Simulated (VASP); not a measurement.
Level of theory: rev-vdW-DF2, VASP's PBE PAW potentials (set 64) (plane waves; VASP).

VASP ran on this input.

File KPOINTS:
```
Automatic mesh
0
Gamma
8 8 8
0 0 0
```

POSCAR:
```
TlBr
1
    3.9722977221    -0.0000000000     0.0000000000
    0.0000000000     3.9722977221     0.0000000000
   -0.0000000000     0.0000000000     3.9722977221
Tl Br
1 1
Direct
  0.0000000000   0.0000000000   0.0000000000
  0.5000000000   0.5000000000   0.5000000000
```

INCAR:
```
! general
SYSTEM   = TlBr
PREC     = Accurate
ENCUT    = 520
LREAL    = .FALSE.   ! projection in real space or not
LASPH    = .TRUE.

! electronic loop
EDIFF    = 1E-7   ! SCF stop (eV)
NELM     = 100
ALGO     = Normal   ! blocked Davidson
LMAXMIX  = 4

! smearing
ISMEAR   = -5   ! tetrahedra, Bloechl

! functional
GGA      = MK
LUSE_VDW = .TRUE.
AGGAC    = 0.0
PARAM1   = 0.1234568
PARAM2   = 0.7114
ZAB_VDW  = -1.8867

! ions
ISIF     = 2

! output
LWAVE    = .FALSE.
LCHARG   = .TRUE.
LORBIT   = 11
NEDOS    = 601   ! DOS grid
```

POTCAR, in this order: Tl_d Br (PBE.64 set). Program: vasp_std.

Unless said otherwise, spin-orbit coupling is left out, though it shifts the bands of the heavy elements here.

Problem. Predict the energy per atom (σ→0), band gap (on the k-mesh).

Solution. 
The energy per atom (σ→0) is -0.671 eV/atom and the band gap (on the k-mesh) comes out as 1.81 eV.

OSZICAR:
```
...
DAV:   7    -0.134245106713E+01    0.22187E-01   -0.13214E-01  1034   0.182E+00    0.862E-01
DAV:   8    -0.134280638811E+01   -0.35532E-03   -0.16273E-02  1034   0.947E-01    0.128E-01
DAV:   9    -0.134254691701E+01    0.25947E-03   -0.12869E-03  1156   0.222E-01    0.644E-02
DAV:  10    -0.134265161032E+01   -0.10469E-03   -0.30936E-04  1028   0.108E-01    0.177E-02
DAV:  11    -0.134264933754E+01    0.22728E-05   -0.31120E-05  1070   0.422E-02    0.540E-03
DAV:  12    -0.134264984363E+01   -0.50609E-06   -0.20761E-06  1088   0.105E-02    0.177E-03
DAV:  13    -0.134264991664E+01   -0.73017E-07   -0.11310E-07   894   0.294E-03
   1 F= -.13426499E+01 E0= -.13426499E+01  d E =0.000000E+00
```

The compound is TlBr in the CsCl type structure. It was relaxed first.
